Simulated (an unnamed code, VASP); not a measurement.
## Cross-check of AlN between VASP and the unnamed code

Wanted: the spread between two codes on one cell, functional and k mesh. The cell is taken from a series of runs on this material, whose earlier steps may have relaxed, scaled, displaced or heated it; both programs get it as it stands.

Calculated with the unnamed code; plane waves, with VASP 6.6.1 beside it; HSE06.

### 1. The structure

It takes space group P6_3mc (No. 186, hexagonal). The conventional cell has a = 3.145 Å, b = 3.145 Å, c = 4.953 Å, α = 90.00°, β = 90.00°, γ = 120.00°. Nearest to Al lie 4 N at 1.90 to 1.91 Å. Nearest to N lie 4 Al at 1.90 to 1.91 Å. Farther neighbours and most contacts between anions are not listed.

Coordinates:

```cif
data_structure
_symmetry_space_group_name_H-M 'P6_3mc'
_symmetry_Int_Tables_number 186
_cell_length_a 3.1446
_cell_length_b 3.1446
_cell_length_c 4.9525
_cell_angle_alpha 90.000
_cell_angle_beta 90.000
_cell_angle_gamma 120.000
_cell_volume 42.41
loop_
_atom_site_label
_atom_site_type_symbol
_atom_site_symmetry_multiplicity
_atom_site_Wyckoff_symbol
_atom_site_fract_x
_atom_site_fract_y
_atom_site_fract_z
_atom_site_occupancy
Al1 Al 2 b 0.33333 0.66667 0.00246 1
N1 N 2 b 0.66667 0.33333 0.11748 1
```

### 2. VASP: single point, HSE06

A single point takes one fixed geometry, so differences don't come from the geometry; what else differs is listed under the comparison.

Lines of VASP's logs that name or quote its potential files are left out.

The run reads the wave functions of an earlier VASP run, which isn't shown here.

The input, INCAR:

```
SYSTEM = AlN
PREC = Accurate
ENCUT = 520
EDIFF = 1E-06
NELM = 100
ISMEAR = -1
SIGMA = 0.02
LREAL = .FALSE.
ALGO = Normal
LHFCALC = .TRUE.
AEXX = 0.25
GGA = PE
HFSCREEN = 0.208
LASPH = .TRUE.
NBANDS = 14
PRECFOCK = Fast
LORBIT = 11
LWAVE = .FALSE.
LCHARG = .FALSE.
KPAR = 8
ISIF = 2
```

The input, POSCAR:

```
AlN
1.0
    3.1446127800      0.0000000000      0.0000000000
   -1.5723063900      2.7233145525      0.0000000000
    0.0000000000      0.0000000000      4.9525188172
Al N
2 2
Direct
    0.3333333333      0.6666666667      0.0024575598
    0.6666666667      0.3333333333      0.5024575598
    0.6666666667      0.3333333333      0.1174804402
    0.3333333333      0.6666666667      0.6174804402
```

The input, KPOINTS:

```
Automatic mesh
0
Gamma
7 7 4
0 0 0
```

Potentials, in the order of the species: Al and N (PBE family, release 64).

Run with:

```sh
mpirun -np 8 vasp_std
```

Numbers of over 12 decimals in the logs are rounded to 6 here.

What it wrote:

```text
[banner, memory and clock lines left out]
running    8 mpi-ranks, on    1 nodes
 distrk:  each k-point on    1 cores,    8 groups
 distr:  one band on    1 cores,    1 groups

 POSCAR found type information on POSCAR AlN
 POSCAR found :  2 types and       4 ions
|                                                                             |
|           W    W    AA    RRRRR   N    N  II  N    N   GGGG   !!!           |
|           W    W   A  A   R    R  NN   N  II  NN   N  G    G  !!!           |
|           W    W  A    A  R    R  N N  N  II  N N  N  G       !!!           |
|           W WW W  AAAAAA  RRRRR   N  N N  II  N  N N  G  GGG   !            |
|           WW  WW  A    A  R   R   N   NN  II  N   NN  G    G                |
|           W    W  A    A  R    R  N    N  II  N    N   GGGG   !!!           |
|                                                                             |
|     For optimal performance we recommend to set                             |
|       NCORE = 2 up to number-of-cores-per-socket                            |
|     NCORE specifies how many cores store one orbital (NPAR=cpu/NCORE).      |
|     This setting can greatly improve the performance of VASP for DFT.       |
|     The default, NCORE=1 might be grossly inefficient on modern             |
|     multi-core architectures or massively parallel machines. Do your        |
|     Unfortunately you need to use the default for GW and RPA                |
|     calculations (for HF NCORE is supported but not extensively tested      |
|     yet).                                                                   |
|                                                                             |

 LDA part: xc-table for (Slater+PW92), standard interpolation
 found WAVECAR, reading the header
 POSCAR, INCAR and KPOINTS ok, starting setup
 FFT: planning ... GRIDC
 FFT: planning ... GRID_SOFT
 FFT: planning ... GRID
 reading WAVECAR
 the WAVECAR file was read successfully
 initial charge from wavefunction
 entering main loop
       N       E                     dE             d eps       ncg     rms          rms(c)
DAV:   1    -0.348692183227E+02   -0.34869E+02   -0.92024E-01   960   0.671E+00    0.123E+01
DAV:   2    -0.348751045300E+02   -0.58862E-02   -0.13999E-02   854   0.942E-01    0.807E+00
DAV:   3    -0.348739559912E+02    0.11485E-02   -0.32808E-04   852   0.171E-01    0.485E+00
DAV:   4    -0.348735292763E+02    0.42671E-03   -0.13181E-04   864   0.855E-02    0.285E+00
DAV:   5    -0.348733960121E+02    0.13326E-03   -0.36977E-05   882   0.466E-02    0.165E+00
DAV:   6    -0.348733511182E+02    0.44894E-04   -0.10270E-05   932   0.284E-02    0.949E-01
DAV:   7    -0.348733369050E+02    0.14213E-04   -0.37731E-06   840   0.183E-02    0.549E-01
DAV:   8    -0.348733319077E+02    0.49973E-05   -0.12255E-06   570   0.107E-02    0.321E-01
DAV:   9    -0.348733306836E+02    0.12241E-05   -0.67845E-07   510   0.777E-03    0.183E-01
DAV:  10    -0.348733302420E+02    0.44154E-06   -0.30080E-07   474   0.464E-03
   1 F= -.34873330E+02 E0= -.34873330E+02  d E =-.138322E-10
```

OUTCAR, selected parts (step 2):

```text
ion  position               nearest neighbor table
   1  0.333  0.667  0.002-   3 1.90   3 1.90   3 1.90   4 1.91   2 3.07   2 3.07   2 3.07   2 3.07
                             2 3.07   2 3.07
   2  0.667  0.333  0.502-   4 1.90   4 1.90   4 1.90   3 1.91   1 3.07   1 3.07   1 3.07   1 3.07
                             1 3.07   1 3.07
   3  0.667  0.333  0.117-   1 1.90   1 1.90   1 1.90   2 1.91
   4  0.333  0.667  0.617-   2 1.90   2 1.90   2 1.90   1 1.91

  LATTYP: Found a hexagonal cell.
 ALAT       =     3.1446127800
 C/A-ratio  =     1.5749216720

 Subroutine GETGRP returns: Found 12 space group operations
 (whereof  6 operations were pure point group operations)

The static configuration has the point symmetry C_3v.
 The point group associated with its full space group is C_6v.

 Found     24 irreducible k-points:

   k-points           NKPTS =     24   k-points in BZ     NKDIM =    196   number of bands    NBANDS=     14

   dimension x,y,z NGX =    24 NGY =   24 NGZ =   40
   dimension x,y,z NGXF=    48 NGYF=   48 NGZF=   80

   ENCUT  =  520.0 eV  38.22 Ry    6.18 a.u.   5.85  5.85  9.21*2*pi/ulx,y,z

   NELECT =      16.0000    total number of electrons

 k-points in reciprocal lattice and weights: Automatic mesh
   0.00000000  0.00000000  0.00000000       0.005
   0.14285714  0.00000000  0.00000000       0.031
   0.28571429 -0.00000000  0.00000000       0.031
   0.42857143  0.00000000  0.00000000       0.031
   0.14285714  0.14285714  0.00000000       0.031
   0.28571429  0.14285714  0.00000000       0.061
   0.42857143  0.14285714  0.00000000       0.031
   0.28571429  0.28571429  0.00000000       0.031
   0.00000000  0.00000000  0.25000000       0.010
[...]
0.42857143  0.14285714  0.50000000       0.031
   0.28571429  0.28571429  0.50000000       0.031

  exchange ACFDT corr.  =         0.00000000  see jH, gK, PRB 81, 115126

 average (electrostatic) potential at core
       1 -67.9392       2 -67.9392       3 -55.0723       4 -55.0723

 E-fermi :   5.6017

 k-point     1 :       0.0000    0.0000    0.0000
  band No.  band energies     occupation
    ...
      4       4.0674      2.00000
      5       4.0674      2.00000
      6       4.8399      2.00000
      7       4.8399      2.00000
      8       5.2110      2.00000
      9      10.5248      0.00000
     10      12.9287      0.00000
     11      17.5504      0.00000
     12      17.5789      0.00000
     13      17.5789      0.00000
    ...

 k-point     2 :       0.1429    0.0000    0.0000
  band No.  band energies     occupation
    ...
      4       2.9322      2.00000
      5       3.7416      2.00000
      6       3.7892      2.00000
      7       4.7852      2.00000
      8       5.0606      2.00000
      9      11.5935      0.00000
     10      13.8637      0.00000
     11      16.2012      0.00000
     12      16.4845      0.00000
     13      18.3425      0.00000
    ...

 k-point     3 :       0.2857   -0.0000    0.0000
  band No.  band energies     occupation
    ...
      4       0.8639      2.00000
      5       2.0593      2.00000
      6       3.1707      2.00000
      7       4.5066      2.00000
      8       4.5694      2.00000
      9      12.7083      0.00000
     10      13.7331      0.00000
     11      14.4874      0.00000
     12      16.8299      0.00000
     13      18.1265      0.00000
    ...

  Total       -1.7215010     -1.7215010     -0.4415729      0.0000000      0.0000000      0.0000000
  in kB      -65.0319435    -65.0319435    -16.6809906      0.0000000      0.0000000      0.0000000
  external PRESSURE =     -48.9149592 kB  Pullay stress =       0.0000000 kB

  energy-cutoff  :      520.00
  volume of cell :       42.41
      direct lattice vectors                 reciprocal lattice vectors
     3.144612780  0.000000000  0.000000000     0.318004177  0.183599797  0.000000000
    -1.572306390  2.723314553  0.000000000     0.000000000  0.367199595  0.000000000
     0.000000000  0.000000000  4.952518817     0.000000000  0.000000000  0.201917456

 POSITION                                       TOTAL-FORCE (eV/Angst)
 -----------------------------------------------------------------------------------
     -0.00000      1.81554      0.01217         0.000000      0.000000     -0.018792
      1.57231      0.90777      2.48843         0.000000     -0.000000     -0.018792
      1.57231      0.90777      0.58182        -0.000000      0.000000      0.018792
     -0.00000      1.81554      3.05808        -0.000000      0.000000      0.018792
 -----------------------------------------------------------------------------------
    total drift:                               -0.000000      0.000001      0.000354

  FREE ENERGIE OF THE ION-ELECTRON SYSTEM (eV)
  ---------------------------------------------------
  free  energy   TOTEN  =       -34.8733302420 eV

  energy  without entropy=      -34.8733302420  energy(sigma->0) =      -34.87333024

 total charge
# of ion       s       p       d       tot
------------------------------------------
    1        0.416   0.446   0.000   0.862
    2        0.416   0.446   0.000   0.862
    3        1.221   2.640   0.000   3.861
    4        1.221   2.640   0.000   3.861
--------------------------------------------------
tot          3.276   6.171   0.000   9.447

[... 3 further parts left out ...]
```

The run ends at a pressure of -4.89 GPa, with forces up to 0.019 eV/Å.

[end of part 1 of 2]

[Lines on the potential files, build, host, timing and source positions are cut from VASP's logs without a mark.]

[Logs are printed without paths, hosts, clocks, repeated set-up lines and the standing remarks that a program may print on its own settings, such as how far it seeks lower states.]

[Hosts, paths, dates, database ids (printed as entryN), source tags and the programs' standing remarks are cut or masked in the printed files.]

[VASP runs that did not converge can be left out without a line of their own.]
